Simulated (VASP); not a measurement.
G0W0@PBE gap of BP (zinc blende) on a 4×4×4 Γ-centred mesh, against NBANDS, at ENCUTGW = 200 and NOMEGA = 64; VASP with its GW potentials, 500 eV. The gap is the smallest on this mesh. Fit it as a straight line in 1/NBANDS.

```
NBANDS  gap (eV)
------  --------
96         1.968
144        1.984
224        1.993
320        1.995
```

Q: Fit the rows as the text says and predict the value at 448.

A: The line's intercept is 2.009 eV. The line misses the rows by up to 0.002 and gives 2.000 at 448. The run gave 1.993, -0.007 from the line. From 224 bands on the gap is nearly flat at this ENCUTGW, so the line overshoots and its intercept isn't a reliable limit.

Left out are failed runs, those that VASP or the mesh makes unfit, and the lowest settings.

The compound is BP in the zinc blende structure. The cell was not relaxed at this level.
